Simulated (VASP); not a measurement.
A cell of Mg₂Si (antifluorite) near equilibrium:

```
Mg2Si
1.0
    0.00000     3.18015     3.18015
    3.18015     0.00000     3.18015
    3.18015     3.18015     0.00000
Mg Si
2 1
Direct
  0.25000   0.25000   0.25000
  0.75000   0.75000   0.75000
  0.00000   0.00000   0.00000
```

These are PBE GGA, VASP's PBE PAW potentials (set 64) (plane waves; VASP 6.6.1) values and carry that method's errors.

| run | ΔE (meV/atom) | σxx | σyy | σzz | largest shear component, with its sign (GPa) | gap (eV) |
|---|---|---|---|---|---|---|
| as it is | 0.0 | -0.02 | -0.02 | -0.02 | 0.00 | 0.21 |
| after one change | 7.3 | 0.79 | 3.69 | 0.79 | 0.00 | 0.00 |
Stress is in GPa, positive when the cell is compressed; gaps are those on the k-mesh, and 0.00 means metallic.

Which change was made?
(A) uniaxial strain of -3.0 % along y
(B) shear strain γ_xz = -3.0 % with the ions relaxed
(C) uniaxial strain of +1.5 % along z
(D) biaxial strain of -1.5 % in the xy plane

A, uniaxial strain of -3.0 % along y

The compound is Mg2Si in the antifluorite structure.
